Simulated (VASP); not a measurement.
OSZICAR of a VASP run on a slab of Si on CeO₂ (6 Si, 3 Ce and 6 O atoms):

File OSZICAR:
```
       N       E                     dE             d eps       ncg     rms          rms(c)
DAV:   1    -0.107944174179E+03   -0.10794E+03   -0.63360E-04  1640   0.186E-01    0.658E-02
DAV:   2    -0.107948794388E+03   -0.46202E-02   -0.65556E-03  1512   0.452E-01    0.320E-01
DAV:   3    -0.107944043092E+03    0.47513E-02   -0.50671E-03  1520   0.389E-01    0.897E-02
DAV:   4    -0.107944055772E+03   -0.12680E-04   -0.13020E-03  1360   0.145E-01    0.251E-02
DAV:   5    -0.107944053113E+03    0.26592E-05   -0.54200E-05  1384   0.398E-02    0.974E-03
DAV:   6    -0.107944050827E+03    0.22863E-05   -0.20751E-05  1168   0.234E-02    0.109E-02
DAV:   7    -0.107944050478E+03    0.34821E-06   -0.31575E-06   880   0.103E-02
   1 F= -.10794405E+03 E0= -.10794462E+03  d E =0.171704E-02
```

Task: Which electronic solver shows in the log?

Result: It is blocked Davidson (ALGO = Normal, or the opening steps of other solvers). The INCAR had ALGO = Normal.

Task: How was spin treated?

Result: Without spin polarisation: there is no mag entry.

Task: Can the final energy be trusted as converged?

Result: The run converged. It stopped with EDIFF = 1E-6, NELM = 100 (PBE GGA, plane waves, VASP's PBE PAW potentials (set 64)). This holds for the electrons only: it is a single static step at fixed geometry, and forces of up to 0.12 eV/Å remain, so the structure is not fully relaxed.

The cell is a stack of two materials on one in-plane lattice. The run is not spin-polarised, so no magnetic state was tried.
